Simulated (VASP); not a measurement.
The system is GaF.

```
Ga F
1.0
     0.00000    2.57696    2.57696
     2.57696    0.00000    2.57696
     2.57696    2.57696    0.00000
Ga F
1 1
Direct
  0.25000 0.25000 0.25000
  0.00000 0.00000 0.00000
```

The cell was built by a generator and needn't be a form met in nature.

| Item | Value |
| --- | --- |
| Program | VASP 6.6.1 |
| Task | relaxation of cell and atoms |
| Functional | AM05 |
| Potentials or basis | VASP PAW PBE potentials, release 64 (Ga_d, F) |
| Cutoff | 600 eV |
| k mesh | 9 × 9 × 9 |
| Occupations | fermi-dirac, width 0.05 eV |
| Spin | no spin polarisation |

At the start: pressure 12.0 GPa; volume 17.11 Å³/atom.

**Question.** Where does the relaxation end?

**Answer.** Over 4 steps the energy falls by 149.8 meV/atom and the volume is 22.04 Å³/atom (+28.8 %); space group F-43m (No. 216, to 0.05 Å).

Step by step:
```csv
step,energy change (eV),largest force (eV/Å),pressure (GPa),volume (Å³)
1,0.0000,0.0000,11.98,34.23
2,-0.2773,0.0000,2.43,40.96
3,-0.2960,0.0000,-0.86,45.34
4,-0.2996,0.0000,-0.06,44.08
```

Final structure:
```
Ga F
1.0
     0.00000    2.80368    2.80368
     2.80368    0.00000    2.80368
     2.80368    2.80368    0.00000
Ga F
1 1
Direct
  0.25000 0.25000 0.25000
  0.00000 0.00000 0.00000
```

Caveat: the volume moved by over 15 % at a fixed basis, so the end points are rough; the PAW data sets were made with another functional, which shifts forces and pressure a little.

The AM05 cell relaxation behind this (2 atoms in its input) needed 2.6 min of wall time on one MPI rank of Intel Xeon Platinum 8175M (Skylake/Cascade Lake). Command: `mpirun -np 1 vasp_std > vasp.out`. The host was shared with other jobs, which can slow a run.
